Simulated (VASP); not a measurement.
Given:

```
CELL_PARAMETERS angstrom
      4.18850     0.00000     0.00000
     -2.09425     3.62735     0.00000
      0.00000     0.00000    34.87523
ATOMIC_POSITIONS crystal
  Bi 0.33333 0.66667 0.29348
  Bi 0.00000 0.00000 0.58725
  Bi 0.00000 0.00000 0.41275
  Bi 0.66667 0.33333 0.70652
  Se 0.00000 0.00000 0.24618
  Se 0.66667 0.33333 0.35311
  Se 0.33333 0.66667 0.46005
  Se 0.66667 0.33333 0.53995
  Se 0.33333 0.66667 0.64689
  Se 0.00000 0.00000 0.75382
```

Calculation: PBE GGA, VASP's PBE PAW potentials (set 64) (plane waves; VASP). Settings: PREC = Normal, EDIFF = 1E-5, 400 eV cut-off, 12×12×1 Γ-centred mesh, Gaussian smearing of 0.050 eV, potentials Bi_d Se.

Question: The ions and cell shape at fixed volume are relaxed. Predict the relaxed structure.

Answer: 
```
CELL_PARAMETERS angstrom
      4.18844     0.00000     0.00000
     -2.09422     3.62730     0.00000
      0.00000     0.00000    34.87622
ATOMIC_POSITIONS crystal
  Bi 0.33333 0.66667 0.29696
  Bi 0.00000 0.00000 0.59141
  Bi 0.00000 0.00000 0.40859
  Bi 0.66667 0.33333 0.70304
  Se 0.00000 0.00000 0.25223
  Se 0.66667 0.33333 0.35282
  Se 0.33333 0.66667 0.45343
  Se 0.66667 0.33333 0.54657
  Se 0.33333 0.66667 0.64718
  Se 0.00000 0.00000 0.74777
```

Question: How much energy does the relaxation gain?

Answer: The energy (σ→0) changes by -25.4 meV/atom, in 10 ionic steps.

| step | E(σ→0) (eV) | max force (eV/Å) | pressure (GPa) | volume (Å³) |
|---|---|---|---|---|
| 1 | -40.2085 | 0.589 | -1.57 | 529.87 |
| 2 | -40.3055 | 0.356 | -1.34 | 529.87 |
| 3 | -40.3475 | 0.300 | -1.06 | 529.87 |
| 4 | -40.3692 | 0.200 | -1.05 | 529.87 |
| 5 | -40.3967 | 0.216 | -0.94 | 529.87 |
| 6 | -40.4149 | 0.183 | -0.79 | 529.87 |
| 7 | -40.4518 | 0.077 | -0.35 | 529.87 |
| 8 | -40.4418 | 0.164 | 0.61 | 529.87 |
| 9 | -40.4617 | 0.029 | 0.05 | 529.87 |
| 10 | -40.4628 | 0.013 | 0.02 | 529.87 |

The cell is a sheet with vacuum, built from Bi2Se3 (tetradymite).
